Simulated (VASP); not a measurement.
# NbSiN3: relaxation of cell and atoms with PBE

NbSiN3:

```
Nb Si N
1.0
     3.18273    0.00000    0.00000
    -1.59136    2.75632    0.00000
     0.00000    0.00000   11.53381
Nb Si N
2 2 6
Direct
  0.66667 0.33333 0.75000
  0.33333 0.66667 0.25000
  0.00000 0.00000 0.50000
  0.00000 0.00000 0.00000
  0.33333 0.66667 0.41256
  0.66667 0.33333 0.91256
  0.66667 0.33333 0.58744
  0.33333 0.66667 0.08744
  0.00000 0.00000 0.25000
  0.00000 0.00000 0.75000
```

The cell was built by a generator and needn't be a form met in nature.

- Program: VASP 6.6.1
- Task: relaxation of cell and atoms
- Functional: PBE
- Potentials or basis: VASP PAW PBE potentials, release 64 (Nb_sv, Si, N)
- Cutoff: 520 eV
- k mesh: 5 × 5 × 2
- Occupations: gaussian, width 0.15 eV
- Spin: no spin polarisation
- Further INCAR settings: PREC = Normal; LREAL = Auto; ALGO = Fast; EDIFF = 0.0001; IBRION = 2; EDIFFG = -0.08; NSW = 24; ISIF = 3

```
Relaxed volume                         : 11.18 Å³/atom
Relaxed cell                           : a = 3.252 Å, b = 3.252 Å, c = 12.210 Å, α = 90.00°, β = 90.00°, γ = 120.00°
Space group after relaxing (to 0.05 Å) : P6_3/mmc (No. 194)
Energy gained by relaxing              : 336.8 meV/atom
Ionic steps                            : 11
Pressure after relaxing                : 0.4 GPa
Largest force after relaxing           : 0.053 eV/Å
Band gap on the k mesh                 : none (metal or under the smearing width)
```

Forces on the atoms (eV/Å):
```
Nb   0.000  0.000  0.000
Nb   0.000  0.000  0.000
Si   0.000  0.000  0.000
Si   0.000  0.000  0.000
N    0.000  0.000  0.053
N    0.000  0.000  0.053
N    0.000  0.000 -0.053
N    0.000  0.000 -0.053
N    0.000  0.000  0.000
N    0.000  0.000  0.000
```

Stress tensor (GPa, compression positive):
```
0.16 0.00 0.00
0.00 0.16 0.00
0.00 0.00 0.79
```

Step by step:
| step | energy change (eV) | largest force (eV/Å) | pressure (GPa) | volume (Å³) |
| --- | --- | --- | --- | --- |
| 1 | 0.0000 | 7.3321 | 39.19 | 101.18 |
| 2 | 1.5930 | 1.6665 | -23.71 | 140.66 |
| 3 | -3.1971 | 0.7333 | -4.32 | 114.78 |
| 4 | -3.3044 | 0.4100 | -1.64 | 113.09 |
| 5 | -3.3455 | 0.0940 | 2.44 | 111.00 |
| 6 | -3.3467 | 0.0256 | 2.16 | 111.25 |
| 7 | -3.3464 | 0.0286 | 1.75 | 111.45 |
| 8 | -3.3521 | 0.0153 | -2.99 | 113.52 |
| 9 | -3.3665 | 0.0022 | -0.98 | 112.56 |
| 10 | -3.3665 | 0.0020 | -0.93 | 112.54 |
| 11 | -3.3683 | 0.0530 | 0.37 | 111.82 |

Final structure:
```
Nb Si N
1.0
     3.25189    0.00000    0.00000
    -1.62594    2.81622    0.00000
     0.00000    0.00000   12.20957
Nb Si N
2 2 6
Cartesian
  1.6259 0.9387 9.1572
  0.0000 1.8775 3.0524
  1.6259 2.8162 6.1048
  1.6259 2.8162 0.0000
  0.0000 1.8775 5.1912
  1.6259 0.9387 11.2960
  1.6259 0.9387 7.0184
  0.0000 1.8775 0.9136
  3.2519 0.0000 3.0524
  1.6259 2.8162 9.1572
```

Levels at points of the mesh, in eV from the Fermi level:
| k point | band 28 | band 29 | band 30 | band 31 | band 32 | band 33 | band 34 | band 35 | band 36 | band 37 |
| --- | --- | --- | --- | --- | --- | --- | --- | --- | --- | --- |
| (0.00, 0.00, 0.00) | -1.51 | -1.51 | -1.05 | -1.05 | 0.61 | 2.26 | 2.56 | 2.56 | 2.57 | 2.57 |
| (0.00, 0.00, 0.50) | -1.20 | -1.20 | -1.20 | -0.43 | -0.43 | 2.56 | 2.56 | 2.56 | 2.56 | 2.82 |

Run time: 2 min on 1 thread of Intel(R) Xeon(R) 6975P-C (Granite Rapids), on a shared host, peak memory 0.17 GiB.

Caveat: the k mesh is coarse (spacing up to 0.46 Å⁻¹), so the values aren't converged; the relaxation stopped at a loose force limit of 0.08 eV/Å, so its end isn't a converged minimum.
